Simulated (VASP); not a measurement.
Here is the system:

```
NiTe
1.0
    3.99034     0.00000     0.00000
   -1.99517     3.45574     0.00000
    0.00000     0.00000     5.29356
Ni Te
2 2
Cartesian
  0.00000   0.00000   0.00000
  0.00000   0.00000   2.64678
  0.00000   2.30383   1.32339
  1.99517   1.15191   3.97017
```

The numbers are results of PBE GGA, VASP's PBE PAW potentials (set 64) (plane waves; VASP), not measurements. Settings: 400 eV cut-off, 7×7×5 Γ-centred mesh, first-order Methfessel-Paxton smearing of 0.10 eV, potentials Ni Te.

Question: Predict the energy per atom (σ→0), pressure.

Answer: 
```json
{
  "energy per atom (σ→0)": "-4.493 eV/atom",
  "pressure": "1.54 GPa"
}
```

The structure comes from a computed database's NiTe entry (P6_3/mmc); how it stands against other phases isn't given here. The cell was not relaxed at this level. The run is not spin-polarised, so no magnetic state was tried.
